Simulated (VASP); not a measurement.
Data:

```yaml
crystal:
  lattice:
    - [1.23367, -2.13678, 0.00000]
    - [1.23367, 2.13678, 0.00000]
    - [0.00000, 0.00000, 7.92714]
  atoms:
    - { symbol: C, position: [0.00000, 0.00000, 0.25000] }
    - { symbol: C, position: [0.00000, 0.00000, 0.75000] }
    - { symbol: C, position: [0.33333, 0.66667, 0.25000] }
    - { symbol: C, position: [0.66667, 0.33333, 0.74685] }
```

All values below come from PBE GGA, VASP's PBE PAW potentials (set 64) (plane waves; VASP 6.6.1). Settings: 600 eV cut-off, 10×10×4 Γ-centred mesh, Gaussian smearing of 0.050 eV, potentials C.

Without a dispersion term in the relaxation, distances and binding between the weakly bound layers, chains or molecules are unreliable, and so is what depends on them.

### Question
Which forces act on the atoms, in eV/Å?

### Answer

```json
[
 {"atom": "C1", "Fx": "0.000", "Fy": "0.000", "Fz": "-0.001"},
 {"atom": "C2", "Fx": "0.000", "Fy": "0.000", "Fz": "-0.418"},
 {"atom": "C3", "Fx": "0.000", "Fy": "0.000", "Fz": "-0.001"},
 {"atom": "C4", "Fx": "0.000", "Fy": "0.000", "Fz": "0.420"}
]
```

### Question
Give the stress tensor in GPa (positive for a compressed cell).

### Answer

```
-0.31   0.00   0.00
 0.00  -0.31   0.00
 0.00   0.00   0.05
```
The pressure is its mean diagonal, -0.19 GPa.

The compound is C in the graphite structure. This cell was strained or had an atom moved on purpose.
